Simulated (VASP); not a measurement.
These are PBE GGA, VASP's PBE PAW potentials (set 64) (plane waves; VASP) values and carry that method's errors.

VASP ran on this input.

**KPOINTS**
```
Automatic mesh
0
Gamma
5 5 5
0 0 0
```

### POSCAR
```
InN
1.0
  0.0000000000   2.5372320000   2.5372320000
  2.5372320000   0.0000000000   2.5372320000
  2.5372320000   2.5372320000   0.0000000000
In N
1 1
Cart
  0.0000000000   0.0000000000   0.0000000000
  1.2686160000   1.2686160000   1.2686160000
```

### INCAR
```
ALGO=Normal
EDIFF=1E-6
ENCUT=400
GGA=PE
ISIF=2
ISMEAR=0
LASPH=.TRUE.
LCHARG=.FALSE.
LMAXMIX=4
LREAL=.FALSE.
LWAVE=.FALSE.
NELM=100
PREC=Accurate
SIGMA=0.05
SYSTEM=InN
```

POTCAR, in this order: In_d N (PBE.64 set). Program: vasp_std.

At this cut-off the stress carries a Pulay error, which pulls relaxed volumes low. Gaps are read on the run's mesh, which can miss a band edge. Unless said otherwise, spin-orbit coupling is left out, though it shifts the bands of the heavy elements here.

**Question.** Estimate the energy per atom (σ→0), pressure, band gap (on the k-mesh).

**Answer.** 
| Quantity | Result |
|---|---|
| energy per atom (σ→0) | -5.336 eV/atom |
| band gap (on the k-mesh) | none (metal, semimetal or under 0.01 eV) |
| pressure | -3.66 GPa |

**OSZICAR**
```
...
DAV:   7    -0.106877431532E+02    0.40803E-01   -0.56253E-01   273   0.952E+00    0.219E+00
DAV:   8    -0.106755889820E+02    0.12154E-01   -0.10006E-01   300   0.306E+00    0.541E-01
DAV:   9    -0.106721558871E+02    0.34331E-02   -0.90110E-03   405   0.181E+00    0.222E-01
DAV:  10    -0.106726605288E+02   -0.50464E-03   -0.15988E-03   270   0.352E-01    0.813E-02
DAV:  11    -0.106727002970E+02   -0.39768E-04   -0.58347E-05   331   0.689E-02    0.179E-02
DAV:  12    -0.106726999377E+02    0.35934E-06   -0.23942E-05   313   0.605E-02    0.128E-02
DAV:  13    -0.106726989762E+02    0.96150E-06   -0.34175E-06   315   0.339E-02
   1 F= -.10672699E+02 E0= -.10672390E+02  d E =-.617049E-03
```

The structure comes from a computed database's InN entry; how it stands against other phases isn't given here. The cell was not relaxed at this level. The k-mesh is coarse (spacing up to 0.43 per Å, 2π included), so the numbers may not be converged in it. The run is one of a series of settings (KPOINTS 5×5×5 Γ-centred mesh against the base run), some of them coarse on purpose.
